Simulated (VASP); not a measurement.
These are LDA (Ceperley-Alder, Perdew-Zunger), VASP's LDA PAW potentials (set 64) (plane waves; VASP) values and carry that method's errors.

Input for VASP

### POSCAR
```
PbSe
3.0214710
  0.0000000000   0.9999999874   0.9999999874
  0.9999999874   0.0000000000   0.9999999874
  0.9999999874   0.9999999874   0.0000000000
Pb Se
1 1
Cartesian
  0.0000000000   0.0000000000   0.0000000000
  0.9999999874   0.9999999874   0.9999999874
```

### INCAR
```
SYSTEM=PbSe
PREC=Accurate; ENCUT=400; LREAL=.FALSE.
LASPH=.TRUE.; NBANDS=42
EDIFF=1E-7; NELM=100; ALGO=Normal
LMAXMIX=4
ISMEAR=0; SIGMA=0.01
LWAVE=.FALSE.; LCHARG=.FALSE.; NEDOS=1001
LOPTICS=.TRUE.; CSHIFT=0.1
```

KPOINTS:
```
Automatic
0
gamma
17 17 17
0 0 0
```

POTCAR, in this order: Pb_d Se (LDA.64 set). Program: vasp_std.

The run wrote:

### OUTCAR
```
 ion  position               nearest neighbor table
   1  0.000  0.000  0.000-   2 3.02   2 3.02   2 3.02   2 3.02   2 3.02   2 3.02
   2  0.500  0.500  0.500-   1 3.02   1 3.02   1 3.02   1 3.02   1 3.02   1 3.02
  LATTYP: Found a face centered cubic cell.
 ALAT       =     6.0429419236
 Subroutine PRICEL returns:
 Original cell was already a primitive cell.
 Subroutine GETGRP returns: Found 48 space group operations
The static configuration has the point symmetry O_h .
The dynamic configuration has the point symmetry O_h .
 Subroutine INISYM returns: Found 48 space group operations
 Subroutine IBZKPT returns following result:
 Found    165 irreducible k-points:

 Following reciprocal coordinates:
            Coordinates               Weight
  0.000000  0.000000  0.000000      1.000000
  0.058824  0.000000  0.000000      8.000000
  0.117647  0.000000  0.000000      8.000000
  0.176471  0.000000  0.000000      8.000000
  0.235294  0.000000  0.000000      8.000000
  0.294118  0.000000  0.000000      8.000000
  0.352941  0.000000  0.000000      8.000000
  0.411765  0.000000  0.000000      8.000000
  0.470588  0.000000  0.000000      8.000000
...
```

OSZICAR:
```
       N       E                     dE             d eps       ncg     rms          rms(c)
DAV:   1     0.171763235938E+03    0.17176E+03   -0.60360E+03 14774   0.403E+02
DAV:   2     0.824375840098E+01   -0.16352E+03   -0.14749E+03 14800   0.159E+02
DAV:   3    -0.928376870750E+01   -0.17528E+02   -0.17227E+02 16740   0.494E+01
DAV:   4    -0.971572254340E+01   -0.43195E+00   -0.43146E+00 16910   0.763E+00
DAV:   5    -0.972297895889E+01   -0.72564E-02   -0.72552E-02 17674   0.102E+00    0.289E+00
DAV:   6    -0.947058603007E+01    0.25239E+00   -0.38385E-01 22452   0.232E+00    0.175E+00
DAV:   7    -0.945822475055E+01    0.12361E-01   -0.38195E-02 19886   0.506E-01    0.838E-01
DAV:   8    -0.945663262246E+01    0.15921E-02   -0.28875E-03 18086   0.267E-01    0.614E-02
DAV:   9    -0.945663042260E+01    0.21999E-05   -0.23567E-04 20484   0.644E-02    0.571E-02
DAV:  10    -0.945662766707E+01    0.27555E-05   -0.28723E-05 16664   0.150E-02    0.654E-03
DAV:  11    -0.945662813547E+01   -0.46840E-06   -0.37791E-06 20570   0.110E-02    0.314E-03
DAV:  12    -0.945662799594E+01    0.13952E-06   -0.38993E-07 15846   0.167E-03    0.147E-03
DAV:  13    -0.945662799681E+01   -0.86789E-09   -0.45278E-08  9812   0.708E-04
   1 F= -.94566280E+01 E0= -.94566280E+01  d E =-.140406E-39
 imaginary and real dielectric function
```

**OUTCAR**
```
------------------------ aborting loop because EDIFF is reached ----------------------------------------
  FORCE on cell =-STRESS in cart. coord.  units (eV):
  Direction    XX          YY          ZZ          XY          YZ          ZX
  --------------------------------------------------------------------------------------
  Total        0.0243556      0.0243556      0.0243556      0.0000000      0.0000000      0.0000000
  in kB        0.7073331      0.7073331      0.7073331      0.0000000      0.0000000      0.0000000
  external PRESSURE =       0.7073331 kB  Pullay stress =       0.0000000 kB
  volume of cell :       55.17
      direct lattice vectors                 reciprocal lattice vectors
     0.000000000  3.021470962  3.021470962    -0.165482312  0.165482312  0.165482312
     3.021470962  0.000000000  3.021470962     0.165482312 -0.165482312  0.165482312
     3.021470962  3.021470962  0.000000000     0.165482312  0.165482312 -0.165482312
  FREE ENERGIE OF THE ION-ELECTRON SYSTEM (eV)
  ---------------------------------------------------
  free  energy   TOTEN  =        -9.4566279968 eV

  energy  without entropy=       -9.4566279968  energy(sigma->0) =       -9.45662800

 plasma frequency squared (from intraband transitions) (eV^2)
  --------------------------------------------------------------------------------------
       0.000       0.000       0.000
       0.000       0.000       0.000
       0.000       0.000       0.000

 plasma frequency squared (from interband transitions, int dw w eps(2)(w)) (eV^2)
  --------------------------------------------------------------------------------------
     429.457       0.000      -0.000      -0.000      -0.000       0.000
      -0.000       0.000     429.457       0.000      -0.000      -0.000
      -0.000      -0.000      -0.000       0.000     429.457       0.000
```
(Selected blocks of OUTCAR.)

The dielectric response may not be converged in the k-mesh: the odd, Γ-centred mesh leaves out the L point, where PbSe has its band edges.

The compound is PbSe in the rock salt structure. It was relaxed first.
